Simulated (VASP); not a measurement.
VASP runs on NaBi (space group P4/mmm) share one base input (PBE GGA, plane waves, VASP's PBE PAW potentials (set 64)) and change the settings named in each case.

KPOINTS:
```
Automatic mesh
0
Gamma
10 10 7
0 0 0
```

**INCAR**
```
SYSTEM = NaBi
PREC = Accurate
ENCUT = 400
EDIFF = 1E-6
NELM = 100
ALGO = Normal
LREAL = .FALSE.
LASPH = .TRUE.
ISMEAR = 1
SIGMA = 0.1
GGA = PE
LMAXMIX = 4
LWAVE = .FALSE.
LCHARG = .FALSE.
ISIF = 2
```

File POSCAR:
```
NaBi
1
    3.4052000000     0.0000000000     0.0000000000
    0.0000000000     3.4052000000     0.0000000000
    0.0000000000     0.0000000000     4.8671400000
Na Bi
1 1
Direct
  0.5000000000   0.5000000000   0.5000000000
  0.0000000000   0.0000000000   0.0000000000
```

POTCAR, in this order: Na_pv Bi_d (PBE.64 set). Program: vasp_std.

```tsv
change	irreducible k-points
base run	84
ISYM = -1	700
ISYM = 0	352
ISYM = 1	84
SYMPREC = 1E-3	84
```
 Unless said otherwise, spin-orbit coupling is left out, though it shifts the bands of the heavy elements here.

Left out are runs that ran out of time, are held back, or changed the cell or the kind of run, fixed moments of cells without a moment, rows past the twelfth, gaps on odd meshes, pressures of charged cells and columns that move by less than the noise.

The structure comes from a computed database's NaBi entry (P4/mmm); how it stands against other phases isn't given here. The cell was not relaxed at this level.
